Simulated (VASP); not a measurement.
A run of VASP 6.6.1 is set up as follows.

POSCAR

```
Co3SbS4
1.0
    0.0000000000      5.2820230260      0.0000000000
    5.2820230260      0.0000000000      0.0000000000
    2.6410115130      2.6410115130     -4.9789132334
Co Sb S
3 1 4
Direct
    0.5000000000      0.5000000000      0.0000000000
    0.7500000000      0.2500000000      0.5000000000
    0.2500000000      0.7500000000      0.5000000000
    0.0000000000      0.0000000000      0.0000000000
    0.4353552179      0.4353552179      0.7084908959
    0.5646447821      0.1438461138      0.2915091041
    0.8561538862      0.8561538862      0.7084908959
    0.1438461138      0.5646447821      0.2915091041
```

INCAR.step1

```
SYSTEM = Co3SbS4
PREC = Accurate
ENCUT = 520
ISMEAR = 1
SIGMA = 0.1363
LREAL = .False.
LASPH = .True.
NELM = 100
NBANDS = 38
GGA = PE
ALGO = Normal
EDIFF = 1E-4
LWAVE = .True.
LCHARG = .False.
```

INCAR.step2

```
SYSTEM = Co3SbS4
PREC = Accurate
ENCUT = 520
EDIFF = 1E-6
ISMEAR = 1
SIGMA = 0.1363
LREAL = .False.
LASPH = .True.
NELM = 100
ALGO = Normal
ISIF = 2
LWAVE = .False.
LCHARG = .False.
METAGGA = R2SCAN
LMIXTAU = .True.
NBANDS = 38
ISTART = 1
```

File KPOINTS:

```
Automatic mesh
0
Gamma
  4 4 4
  0 0 0
```

Potentials or basis: VASP PAW PBE potentials, release 64 (Co, Sb, S).

Command:

```console
$ cat potpaw_PBE.64/Co/POTCAR potpaw_PBE.64/Sb/POTCAR potpaw_PBE.64/S/POTCAR > POTCAR
$ cp INCAR.step1 INCAR
$ mpirun -np 1 vasp_std > vasp.out
$ cp INCAR.step2 INCAR
$ mpirun -np 1 vasp_std > vasp.out
```

**Question.** Predict the band gap on the k mesh.

**Answer.** None (metal or under the smearing width).

**Question.** What does it give for the largest force?

**Answer.** 0.011 eV/Å.

Forces on the atoms (eV/Å):
```
Co   0.000  0.000  0.000
Co   0.000  0.000  0.000
Co   0.000  0.000  0.000
Sb   0.000  0.000  0.000
S   -0.007 -0.007  0.002
S   -0.007  0.007 -0.002
S    0.007  0.007  0.002
S    0.007 -0.007 -0.002
```

Caveat: the PAW data sets were made with another functional, which shifts forces and pressure a little; the run has no spin polarisation. The run has no spin-orbit coupling, so splittings on Sb are missing.

The r2SCAN single point behind this (8 atoms in its input) took 2.3 min (wall time) on one MPI rank of Intel Xeon 6975P-C (Granite Rapids). The host was shared with other jobs, which can slow a run.
